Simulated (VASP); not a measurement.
Output of a VASP run:

### OSZICAR
```
       N       E                     dE             d eps       ncg     rms          rms(c)
DAV:   1     0.437306959872E+02    0.43731E+02   -0.60917E+03   320   0.128E+03
DAV:   2    -0.567175823829E+01   -0.49402E+02   -0.46581E+02   404   0.208E+02
DAV:   3    -0.120638191532E+02   -0.63921E+01   -0.63738E+01   588   0.600E+01
DAV:   4    -0.122920126899E+02   -0.22819E+00   -0.22800E+00   452   0.142E+01
DAV:   5    -0.123002922202E+02   -0.82795E-02   -0.82792E-02   512   0.207E+00    0.385E+00
DAV:   6    -0.119993760833E+02    0.30092E+00   -0.67401E-01   346   0.373E+00    0.294E+00
DAV:   7    -0.119844841358E+02    0.14892E-01   -0.18891E-01   436   0.221E+00    0.177E+00
DAV:   8    -0.119957959681E+02   -0.11312E-01   -0.34838E-02   420   0.130E+00    0.557E-01
DAV:   9    -0.119951391418E+02    0.65683E-03   -0.22342E-03   428   0.279E-01    0.225E-01
DAV:  10    -0.119957540688E+02   -0.61493E-03   -0.14463E-03   348   0.236E-01    0.128E-01
DAV:  11    -0.119957438561E+02    0.10213E-04   -0.68843E-05   482   0.651E-02    0.360E-02
DAV:  12    -0.119957495756E+02   -0.57196E-05   -0.93420E-06   352   0.224E-02    0.411E-03
DAV:  13    -0.119957493228E+02    0.25280E-06   -0.21488E-06   490   0.971E-03    0.653E-03
DAV:  14    -0.119957491228E+02    0.20004E-06   -0.18592E-07   322   0.387E-03    0.112E-03
DAV:  15    -0.119957491812E+02   -0.58454E-07   -0.39831E-08   194   0.202E-03
   1 F= -.11995749E+02 E0= -.11995749E+02  d E =-.325330E-15
```

### OUTCAR
```
------------------------ aborting loop because EDIFF is reached ----------------------------------------
  FORCE on cell =-STRESS in cart. coord.  units (eV):
  Direction    XX          YY          ZZ          XY          YZ          ZX
  --------------------------------------------------------------------------------------
  Total       -0.0596818     -0.0596818     -0.0596818      0.0000000      0.0000000     -0.0000000
  in kB       -2.0548424     -2.0548424     -2.0548424      0.0000000      0.0000000     -0.0000000
  external PRESSURE =      -2.0548424 kB  Pullay stress =       0.0000000 kB
  volume of cell :       46.53
      direct lattice vectors                 reciprocal lattice vectors
     0.000000000  2.854836600  2.854836600    -0.175141372  0.175141372  0.175141372
     2.854836600  0.000000000  2.854836600     0.175141372 -0.175141372  0.175141372
     2.854836600  2.854836600  0.000000000     0.175141372  0.175141372 -0.175141372
 POSITION                                       TOTAL-FORCE (eV/Angst)
 -----------------------------------------------------------------------------------
      1.42742      1.42742      1.42742         0.000000      0.000000     -0.000000
      4.28225      4.28225      4.28225        -0.000000     -0.000000     -0.000000
      0.00000      0.00000      0.00000        -0.000000     -0.000000      0.000000
 -----------------------------------------------------------------------------------
    total drift:                                0.000000     -0.000000      0.000000
  FREE ENERGIE OF THE ION-ELECTRON SYSTEM (eV)
  ---------------------------------------------------
  free  energy   TOTEN  =       -11.9957491812 eV

  energy  without entropy=      -11.9957491812  energy(sigma->0) =      -11.99574918
```
(Selected blocks of OUTCAR.)

**POSCAR**
```
Li2S
1
    0.0000000000     2.8548365997     2.8548365997
    2.8548365997    -0.0000000000     2.8548365997
    2.8548365997     2.8548365997    -0.0000000000
Li S
2 1
Direct
  0.2500000000   0.2500000000   0.2500000000
  0.7500000000   0.7500000000   0.7500000000
  0.0000000000   1.0000000000   0.0000000000
```

**Question.** Write an INCAR and KPOINTS that could have produced this output.

**Answer.** One answer among several that fit: the input of the run itself, PBE GGA, plane waves, VASP's PBE PAW potentials (set 64).

File KPOINTS:
```
K-points
0
gamma
  6 6 6
0 0 0
```

### INCAR
```
! general
SYSTEM = Li2S
PREC   = Accurate
ENCUT  = 600   ! plane-wave cut-off (eV)
LREAL  = F
LASPH  = T

! electronic loop
EDIFF  = 1E-7
NELM   = 100   ! most electronic steps
ALGO   = Normal

! smearing
ISMEAR = 0   ! Gaussian
SIGMA  = 0.05   ! width (eV)

! functional
GGA    = PE   ! PBE

! ions
ISIF   = 2

! output
LWAVE  = F
LCHARG = F
```

POTCAR, in this order: Li_sv S (PBE.64 set). Program: vasp_std.

The compound is Li2S in the antifluorite structure. It was relaxed first.
